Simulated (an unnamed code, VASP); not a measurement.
# Cross-check of Ge2As4W (WGe2As4 monolayer) between VASP and the unnamed code, part 2 of 2

Wanted: the spread between two codes on one cell, functional and k mesh. The structure shown is the end of the unnamed-code relaxation below.

VASP 6.6.1 and the unnamed code.

So far: The starting structure; the unnamed code: relaxation, PBEsol with D3(BJ).

## (3) VASP: single point, PBEsol with D3(BJ)

Level of this step: PBEsol with D3(BJ); plane waves and PAW (As, Ge_d, W) (VASP).

The same cell, functional, mesh and smearing now go to VASP, with its own data sets.

Lines of VASP's logs that name or quote its potential files are left out.

INCAR

```
SYSTEM = Ge2As4W
PREC = Accurate
ENCUT = 520
EDIFF = 1E-06
NELM = 120
ISMEAR = -1
SIGMA = 0.05
LREAL = .FALSE.
ALGO = Normal
GGA = PS
IVDW = 12
NBANDS = 34
LASPH = .TRUE.
LORBIT = 11
LWAVE = .FALSE.
LCHARG = .FALSE.
ISIF = 2
LDIPOL = .TRUE.
IDIPOL = 3
DIPOL = 0.5 0.5 0.5
LVHAR = .TRUE.
GGA_COMPAT = .FALSE.
EFERMI = MIDGAP
NELMDL = -8
KPAR = 2
```

POSCAR

```
Ge2As4W
1.0
    3.5840577340      0.0000000000      0.0000000000
   -1.7920288670      3.1038850463      0.0000000000
    0.0000000000      0.0000000000     49.7784718071
As Ge W
4 2 1
Direct
    0.0000000000      0.0000000000      0.3984561957
    0.3333333333      0.6666666667      0.4705656389
    0.3333333333      0.6666666667      0.5294343611
    0.0000000000      0.0000000000      0.6015438043
    0.3333333333      0.6666666667      0.4223381583
    0.3333333333      0.6666666667      0.5776618417
    0.0000000000      0.0000000000      0.5000000000
```

KPOINTS

```
Automatic mesh
0
Gamma
12 12 1
0 0 0
```

Potentials, in the order of the species: As, Ge_d and W (PBE family, release 64).

Command:

```console
> mpirun -np 2 vasp_std
```

Numbers of over 12 decimals in the logs are rounded to 6 here.

What it wrote:

```text
[banner, memory and clock lines left out]
running    2 mpi-ranks, on    1 nodes
 distrk:  each k-point on    1 cores,    2 groups
 distr:  one band on    1 cores,    1 groups

 POSCAR found type information on POSCAR AsGeW
 POSCAR found :  3 types and       7 ions
|                                                                             |
|               ----> ADVICE to this user running VASP <----                  |
|                                                                             |
|     You enforced a specific xc type in the INCAR file but a different       |
|     [... a line on the potential file left out ...]
|     I HOPE YOU KNOW WHAT YOU ARE DOING!                                     |
|                                                                             |

 LDA part: xc-table for (Slater+PW92), standard interpolation
 POSCAR, INCAR and KPOINTS ok, starting setup
 FFT: planning ... GRIDC
 FFT: planning ... GRID_SOFT
 FFT: planning ... GRID
 WAVECAR not read
 entering main loop
       N       E                     dE             d eps       ncg     rms          rms(c)
DAV:   1     0.425782201125E+03    0.42578E+03   -0.22804E+04  1476   0.154E+03
DAV:   2     0.163611291381E+02   -0.40942E+03   -0.40090E+03  1748   0.314E+02
DAV:   3    -0.427028665629E+02   -0.59064E+02   -0.58353E+02  1858   0.141E+02
DAV:   4    -0.451205268221E+02   -0.24177E+01   -0.23978E+01  1668   0.359E+01
DAV:   5    -0.452164943329E+02   -0.95968E-01   -0.95797E-01  2024   0.604E+00
DAV:   6    -0.452179194517E+02   -0.14251E-02   -0.14238E-02  1964   0.659E-01
DAV:   7    -0.452179686591E+02   -0.49207E-04   -0.49196E-04  2072   0.111E-01
DAV:   8    -0.452179697317E+02   -0.10727E-05   -0.10723E-05  1872   0.165E-02    0.208E+01
DAV:   9    -0.441482378491E+02    0.10697E+01   -0.45558E+00  1662   0.777E+00    0.781E+00
DAV:  10    -0.439674345838E+02    0.18080E+00   -0.24701E+00  1800   0.673E+00    0.498E+00
DAV:  11    -0.438189265684E+02    0.14851E+00   -0.87644E-01  1908   0.406E+00    0.443E-01
DAV:  12    -0.438216081143E+02   -0.26815E-02   -0.85048E-02  1430   0.134E+00    0.284E-01
DAV:  13    -0.438213583059E+02    0.24981E-03   -0.58925E-03  2072   0.331E-01    0.203E-01
DAV:  14    -0.438211426223E+02    0.21568E-03   -0.17956E-03  1664   0.188E-01    0.742E-02
[...]
DAV:  20    -0.438213698715E+02   -0.31360E-04   -0.83675E-06  1286   0.868E-03    0.256E-03
DAV:  21    -0.438214147902E+02   -0.44919E-04   -0.18475E-06  1174   0.514E-03    0.201E-03
DAV:  22    -0.438214617078E+02   -0.46918E-04   -0.15930E-06  1122   0.375E-03    0.112E-03
DAV:  23    -0.438214756694E+02   -0.13962E-04   -0.26117E-07  1030   0.226E-03    0.739E-04
DAV:  24    -0.438214860801E+02   -0.10411E-04   -0.31770E-07  1026   0.186E-03    0.397E-04
DAV:  25    -0.438214904719E+02   -0.43918E-05   -0.88412E-08   942   0.135E-03    0.270E-04
DAV:  26    -0.438214929663E+02   -0.24944E-05   -0.63048E-08   894   0.770E-04    0.167E-04
DAV:  27    -0.438214935960E+02   -0.62971E-06   -0.12089E-08   834   0.514E-04
   1 F= -.46066341E+02 E0= -.46066289E+02  d E =-.102614E-03
```

Parts of OUTCAR (step 3):

```text
ion  position               nearest neighbor table
   1  0.000  0.000  0.398-   5 2.39   5 2.39   5 2.39
   2  0.333  0.667  0.471-   5 2.40   7 2.54   7 2.54   7 2.54
   3  0.333  0.667  0.529-   6 2.40   7 2.54   7 2.54   7 2.54
   4  0.000  0.000  0.602-   6 2.39   6 2.39   6 2.39
   5  0.333  0.667  0.422-   1 2.39   1 2.39   1 2.39   2 2.40
   6  0.333  0.667  0.578-   4 2.39   4 2.39   4 2.39   3 2.40
   7  0.000  0.000  0.500-   2 2.54   3 2.54   2 2.54   3 2.54   2 2.54   3 2.54

  LATTYP: Found a hexagonal cell.
 ALAT       =     3.5840577340
 C/A-ratio  =    13.8888588024

 Subroutine GETGRP returns: Found 12 space group operations
 (whereof 12 operations were pure point group operations)

The static configuration has the point symmetry D_3h.

 Found     19 irreducible k-points:

   k-points           NKPTS =     19   k-points in BZ     NKDIM =     19   number of bands    NBANDS=     34

   dimension x,y,z NGX =    28 NGY =   28 NGZ =  378
   dimension x,y,z NGXF=    56 NGYF=   56 NGZF=  756

   ENCUT  =  520.0 eV  38.22 Ry    6.18 a.u.   6.66  6.66 92.55*2*pi/ulx,y,z

   NELECT =      54.0000    total number of electrons

 k-points in reciprocal lattice and weights: Automatic mesh
   0.00000000  0.00000000  0.00000000       0.007
   0.08333333 -0.00000000  0.00000000       0.042
   0.16666667 -0.00000000  0.00000000       0.042
   0.25000000  0.00000000  0.00000000       0.042
   0.33333333 -0.00000000  0.00000000       0.042
   0.41666667  0.00000000  0.00000000       0.042
   0.50000000  0.00000000  0.00000000       0.021
   0.08333333  0.08333333  0.00000000       0.042
   0.16666667  0.08333333  0.00000000       0.083
[...]
0.33333333  0.25000000  0.00000000       0.083
   0.33333333  0.33333333  0.00000000       0.014

 dipolmoment           0.000000      0.000000     -0.000000 electrons x Angstroem

 average (electrostatic) potential at core
       1 -56.4279       2 -56.4390       3 -56.4390       4 -56.4279       5 -81.2449
       6 -81.2449       7 -47.5125

 E-fermi :  -2.0365

 k-point     1 :       0.0000    0.0000    0.0000
  band No.  band energies     occupation
    ...
     23      -2.5018      1.99982
     24      -2.3958      1.99849
     25      -2.3958      1.99849
     26      -2.3584      1.99681
     27      -2.3584      1.99681
     28       0.1372      0.00000
     29       0.1386      0.00000
     30       0.7379      0.00000
     31       0.7379      0.00000
     32       1.0349      0.00000
    ...

 k-point     2 :       0.0833   -0.0000    0.0000
  band No.  band energies     occupation
    ...
     23      -3.3188      2.00000
     24      -3.0637      2.00000
     25      -2.6168      1.99998
     26      -2.5717      1.99996
     27      -2.4779      1.99971
     28       0.2306      0.00000
     29       0.2912      0.00000
     30       0.8998      0.00000
     31       0.9171      0.00000
     32       0.9361      0.00000
    ...

 k-point     3 :       0.1667   -0.0000    0.0000
  band No.  band energies     occupation
    ...
     23      -3.9953      2.00000
     24      -3.2831      2.00000
     25      -3.0987      2.00000
     26      -3.0423      2.00000
     27      -2.6505      1.99999
     28      -0.2980      0.00000
     29      -0.1808      0.00000
     30       0.6010      0.00000
     31       0.8030      0.00000
     32       1.0213      0.00000
    ...

 Edisp (eV)   -2.24485

  Total       0.05756     0.05756     0.18367     0.00000     0.00000     0.00000
  in kB       0.16652     0.16652     0.53141     0.00000     0.00000     0.00000
  external pressure =        0.29 kB  Pullay stress =        0.00 kB

  energy-cutoff  :      520.00
  volume of cell :      553.76
      direct lattice vectors                 reciprocal lattice vectors
     3.584057734  0.000000000  0.000000000     0.279013363  0.161088440  0.000000000
    -1.792028867  3.103885046  0.000000000     0.000000000  0.322176880  0.000000000
     0.000000000  0.000000000 49.778471807     0.000000000  0.000000000  0.020089006

 POSITION                                       TOTAL-FORCE (eV/Angst)
 -----------------------------------------------------------------------------------
      0.00000      0.00000     19.83454        -0.000000      0.000000     -0.054073
     -0.00000      2.06926     23.42404        -0.000000      0.000000      0.036920
     -0.00000      2.06926     26.35443        -0.000000     -0.000000     -0.036920
      0.00000      0.00000     29.94393        -0.000000     -0.000000      0.054073
     -0.00000      2.06926     21.02335         0.000000     -0.000000      0.030123
     -0.00000      2.06926     28.75512         0.000000      0.000000     -0.030123
      0.00000      0.00000     24.88924        -0.000000     -0.000000      0.000000
 -----------------------------------------------------------------------------------
    total drift:                               -0.000001      0.000000     -0.000000

  FREE ENERGIE OF THE ION-ELECTRON SYSTEM (eV)
  ---------------------------------------------------
  free  energy   TOTEN  =       -46.0663407836 eV

  energy  without entropy=      -46.0662381697  energy(sigma->0) =      -46.06628948

 vacuum level on the upper side and lower side of the slab         2.581         2.581

 total charge
# of ion       s       p       d       tot
------------------------------------------
    1        1.277   1.497   0.046   2.820
    2        1.207   1.578   0.072   2.857
    3        1.207   1.578   0.072   2.857
    4        1.277   1.497   0.046   2.820
    5        1.125   1.266  10.072  12.463
    6        1.125   1.266  10.072  12.463
    7        0.536   0.560   4.235   5.330
--------------------------------------------------
tot          7.753   9.242  24.613  41.608

[... 3 further parts left out ...]
```

## (4) Side by side

Known differences besides the potentials themselves: the unnamed code cuts the interaction across the vacuum, VASP repeats the sheet with a dipole correction (LDIPOL); the data sets hold 102 valence electrons in the unnamed code (on its default PAW (the set named soft_2) files) and 54 in VASP; the cutoff is 420 eV in the unnamed code and 520 eV in VASP; the unnamed code makes its cores anew for this functional, VASP keeps those of its PBE data sets. Total energies have different zeros and are not compared.

The two programs side by side:

| quantity | unnamed code | VASP | difference |
| --- | --- | --- | --- |
| gap on the k mesh (eV) | 0.653 | 0.654 | -0.001 |

Forces (eV/Å; atoms numbered as in POSCAR):

| atom | unnamed code x, y, z | VASP x, y, z |
| --- | --- | --- |
| As1 | 0.000, 0.000, -0.001 | 0.000, 0.000, -0.054 |
| As2 | 0.000, 0.000, 0.000 | 0.000, 0.000, 0.037 |
| As3 | 0.000, 0.000, 0.000 | 0.000, 0.000, -0.037 |
| As4 | 0.000, 0.000, 0.001 | 0.000, 0.000, 0.054 |
| Ge5 | 0.000, 0.000, 0.001 | 0.000, 0.000, 0.030 |
| Ge6 | 0.000, 0.000, -0.001 | 0.000, 0.000, -0.030 |
| W7 | 0.000, 0.000, 0.000 | 0.000, 0.000, 0.000 |

The forces differ by 22 meV/Å r.m.s., where the r.m.s. force is 0.000 eV/Å in the unnamed code and 0.022 eV/Å in VASP: the atoms lie near their places of rest in the unnamed code, so a percentage would say little (all taken over all components). A gap on the mesh is an upper bound, since the band edges may lie between its points; neither run holds spin-orbit coupling, which can move the band edges of a compound of W. Where the cell holds vacuum, a pressure given here is an average over it and none of the material.

## (5) Further runs

Further runs change the set-up of one program: the unnamed code's method, potentials or start, or VASP's data sets, cutoff or form of LDA. The table gives the unnamed code less VASP for each quantity, since a change that brings one quantity closer may part another.

| run | r.m.s. force difference (meV/Å) | gap on the k mesh (eV) |
| --- | --- | --- |
| as above | 22 | -0.0014 |
| VASP with the data sets As_d, Ge_d and W_sv | 7.6 | -0.0087 |

## (6) What came out

```json
{"r.m.s. force difference (single point, PBEsol with D3(BJ))": "22 meV/Å"}
```

The r.m.s. force difference is 22 meV/Å (single point, PBEsol with D3(BJ)), beyond the 12 meV/Å picked in this series as the mark of a large difference. The data sets hold unlike numbers of valence electrons (102 in the unnamed code and 54 in VASP), so part of the differences may come from the potentials. Single point, PBEsol with D3(BJ), VASP with the data sets As_d, Ge_d and W_sv: r.m.s. force difference goes from 22 to 7.6 meV/Å; the difference in gap on the k mesh goes from -0.0014 to -0.0087 eV. Such differences can come from data sets, numerical settings and the points named under the comparisons, not from the functional's error against experiment.

[Lines on the potential files, build, host, timing and source positions are cut from VASP's logs without a mark.]

[Logs are printed without paths, hosts, clocks, repeated set-up lines and the standing remarks that a program may print on its own settings, such as how far it seeks lower states.]

[Hosts, paths, dates, database ids (printed as entryN), source tags and the programs' standing remarks are cut or masked in the printed files.]

[VASP runs that did not converge can be left out without a line of their own.]
